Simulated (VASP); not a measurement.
These are modified Becke-Johnson potential (mBJ), VASP's PBE PAW potentials (set 64) (plane waves; VASP 6.6.1) values and carry that method's errors.

VASP input:

### KPOINTS_OPT
```
k-points along high-symmetry lines
15
Line-mode
Reciprocal
  0.000000   0.000000   0.000000 ! GAMMA
  0.500000   0.500000   0.000000 ! S

  0.000000   0.000000   0.000000 ! GAMMA
  0.000000   0.000000   0.500000 ! Z

  0.000000   0.000000   0.000000 ! GAMMA
  0.500000   0.000000   0.000000 ! X

  0.000000   0.000000   0.000000 ! GAMMA
  0.000000   0.500000   0.000000 ! Y

  0.000000   0.000000   0.000000 ! GAMMA
  0.500000   0.000000   0.500000 ! U

  0.000000   0.000000   0.000000 ! GAMMA
  0.000000   0.500000   0.500000 ! T

  0.500000   0.500000   0.000000 ! S
  0.500000   0.500000   0.500000 ! R

  0.000000   0.000000   0.500000 ! Z
  0.500000   0.500000   0.500000 ! R
```

File POSCAR:
```
Si
1.0
  5.4113951802   0.0000000000   0.0000000000
  0.0000000000   3.8537688080   0.0000000000
  0.0000000000   0.0000000000   3.8509186206
Si
4
direct
  0.9999074954   0.0000000000   0.0000000000
  0.2500925046   0.0000000000   0.5000000000
  0.4999074954   0.5000000000   0.5000000000
  0.7500925046   0.5000000000   1.0000000000
```

**INCAR**
```
ALGO = Normal
EDIFF = 1E-6
ENCUT = 400
ISIF = 0
ISMEAR = 0
LASPH = .TRUE.
LCHARG = .FALSE.
LMIXTAU = .TRUE.
LORBIT = 11
LREAL = .FALSE.
LWAVE = .FALSE.
METAGGA = MBJ
NELM = 200
PREC = Accurate
SIGMA = 0.05
SYSTEM = Si
```

KPOINTS:
```
Automatic
0
gamma
 4 6 6
0 0 0
```

POTCAR, in this order: Si (PBE.64 set). Program: vasp_std. Read from the step before: WAVECAR.

The resulting files:

### OSZICAR
```
       N       E                     dE             d eps       ncg     rms          rms(c)
DAV:   1     0.958144007120E+02    0.95814E+02   -0.41382E+00  1152   0.209E+01    0.403E+00
DAV:   2     0.960217341165E+02    0.20733E+00   -0.54471E-01  1160   0.630E+00    0.236E+00
DAV:   3     0.965129337595E+02    0.49120E+00   -0.36260E-02  1408   0.153E+00    0.100E+00
DAV:   4     0.969467602784E+02    0.43383E+00   -0.66734E-02  1164   0.208E+00    0.305E-01
DAV:   5     0.969593146520E+02    0.12554E-01   -0.51424E-02  1164   0.191E+00    0.193E-01
DAV:   6     0.969957940754E+02    0.36479E-01   -0.16919E-02  1164   0.108E+00    0.145E-01
DAV:   7     0.970759994131E+02    0.80205E-01   -0.22593E-03  1240   0.456E-01    0.400E-02
DAV:   8     0.970657084956E+02   -0.10291E-01   -0.28914E-03  1160   0.430E-01    0.631E-02
DAV:   9     0.971019902545E+02    0.36282E-01   -0.82249E-04  1200   0.218E-01    0.404E-02
DAV:  10     0.970840282464E+02   -0.17962E-01   -0.54610E-04  1200   0.167E-01    0.288E-02
DAV:  11     0.970968650406E+02    0.12837E-01   -0.73166E-05  1288   0.627E-02    0.731E-03
DAV:  12     0.970898643760E+02   -0.70007E-02   -0.36084E-05  1196   0.458E-02    0.143E-02
DAV:  13     0.970945591162E+02    0.46947E-02   -0.11966E-05  1216   0.247E-02    0.848E-04
DAV:  14     0.970948088246E+02    0.24971E-03   -0.40224E-06  1256   0.142E-02    0.184E-03
DAV:  15     0.970949350199E+02    0.12620E-03   -0.82370E-08   652   0.253E-03    0.165E-03
DAV:  16     0.970954425562E+02    0.50754E-03   -0.40803E-08   620   0.159E-03    0.512E-04
DAV:  17     0.970956027193E+02    0.16016E-03   -0.20225E-08   636   0.132E-03    0.304E-04
DAV:  18     0.970956919419E+02    0.89223E-04   -0.39638E-09   624   0.586E-04    0.213E-04
DAV:  19     0.970957058150E+02    0.13873E-04   -0.83325E-10   636   0.262E-04    0.217E-04
DAV:  20     0.970957146832E+02    0.88683E-05   -0.19420E-10   620   0.129E-04    0.186E-04
DAV:  21     0.970957557590E+02    0.41076E-04   -0.19452E-10   636   0.133E-04    0.904E-05
DAV:  22     0.970957993996E+02    0.43641E-04   -0.92661E-11   628   0.100E-04    0.106E-05
DAV:  23     0.970958007643E+02    0.13646E-05   -0.11053E-10   636   0.982E-05    0.844E-06
DAV:  24     0.970958049193E+02    0.41550E-05   -0.58540E-12   620   0.294E-05    0.402E-06
DAV:  25     0.970958093182E+02    0.43990E-05   -0.14247E-11   636   0.300E-05    0.392E-06
DAV:  26     0.970958071718E+02   -0.21464E-05   -0.42790E-12   636   0.193E-05    0.321E-06
DAV:  27     0.970958074732E+02    0.30145E-06   -0.61679E-13   636   0.690E-06
   1 F= 0.97095807E+02 E0= 0.97095807E+02  d E =-.227392E-11
       N       E                     dE             ncg
       N       E                     dE             ncg
       N       E                     dE             ncg
```

File OUTCAR:
```
------------------------ aborting loop because EDIFF is reached ----------------------------------------
  volume of cell :       80.31
      direct lattice vectors                 reciprocal lattice vectors
     5.411395180  0.000000000  0.000000000     0.184795227  0.000000000  0.000000000
     0.000000000  3.853768808  0.000000000     0.000000000  0.259486246  0.000000000
     0.000000000  0.000000000  3.850918621     0.000000000  0.000000000  0.259678300
 POSITION                                       TOTAL-FORCE (eV/Angst)
 -----------------------------------------------------------------------------------
      5.41089      0.00000      0.00000         0.013372      0.000000      0.000000
      1.35335      0.00000      1.92546        -0.013372      0.000000     -0.000000
      2.70520      1.92688      1.92546         0.013372     -0.000000      0.000000
      4.05905      1.92688      0.00000        -0.013372     -0.000000     -0.000000
 -----------------------------------------------------------------------------------
    total drift:                               -0.000000     -0.000000      0.000000
  FREE ENERGIE OF THE ION-ELECTRON SYSTEM (eV)
  ---------------------------------------------------
  free  energy   TOTEN  =        97.0958074732 eV

  energy  without entropy=       97.0958074732  energy(sigma->0) =       97.09580747

     CMBJ =    1.0000

     CMBJA=   -0.0120

     CMBJB=    1.0230

     CMBJE=    0.5000

    CMBJ =    1.1317

 total charge

# of ion       s       p       d       tot
------------------------------------------
    1        0.668   0.922   0.000   1.590
    2        0.668   0.922   0.000   1.590
    3        0.668   0.922   0.000   1.590
    4        0.668   0.922   0.000   1.590
--------------------------------------------------
tot          2.671   3.689   0.000   6.361
```
(Selected blocks of OUTCAR.)

**OUTCAR**
```
 val. band max:        5.3588721870   @ k =   0.0000   0.0000   0.0000

 cond. band min:       6.5843237983   @ k =   0.2500   0.0000   0.0000


 Fermi energy:         5.5725993288

 k-point     1 :       0.0000    0.0000    0.0000
  band No.  band energies     occupation
      1      -6.4280      2.00000
      2      -2.2907      2.00000
      3      -2.2907      2.00000
      4       2.5637      2.00000
      5       2.5753      2.00000
      6       5.2987      2.00000
      7       5.3106      2.00000
      8       5.3589      2.00000
      9       6.7036      0.00000
     10       6.7166      0.00000
     11       8.5110      0.00000
     12       8.5310      0.00000

 k-point     2 :       0.2500    0.0000    0.0000
  band No.  band energies     occupation
      1      -6.1553      2.00000
      2      -4.0364      2.00000
      3      -0.2253      2.00000
      4       2.8108      2.00000
      5       2.8223      2.00000
      6       4.1344      2.00000
      7       4.5774      2.00000
      8       4.5889      2.00000
      9       6.5843      0.00000
     10       7.5812      0.00000
     11       7.9571      0.00000
     12       9.6055      0.00000

 k-point     3 :       0.5000    0.0000    0.0000
  band No.  band energies     occupation
      1      -5.3470      2.00000
      2      -5.3470      2.00000
      3       1.9924      2.00000
      4       1.9924      2.00000
      5       3.5258      2.00000
      6       3.5258      2.00000
      7       3.5372      2.00000
      8       3.5372      2.00000
      9       7.0807      0.00000
     10       7.0807      0.00000
     11       9.2129      0.00000
     12       9.2129      0.00000

 k-point     4 :       0.0000    0.1667    0.0000
  band No.  band energies     occupation
      1      -6.1893      2.00000
      2      -2.4508      2.00000
      3      -2.0294      2.00000
      4       1.7021      2.00000
      5       2.7631      2.00000
      6       3.8547      2.00000
...
```

mBJ is a potential without an energy functional, so only the levels count.

The compound is Si in a slightly distorted diamond structure. The cell is bulk without vacuum, meant as the unstrained reference for a (110) film, but it isn't exactly cubic: b and c differ, and a isn't √2 times either. This distortion splits the top three valence levels at Γ (5.2987, 5.3106 and 5.3589 eV), which are degenerate in cubic Si without spin-orbit coupling. The conduction band minimum printed above is the lowest level on the 4×6×6 mesh; along Γ–X the band dips a little lower, to 6.55 eV.
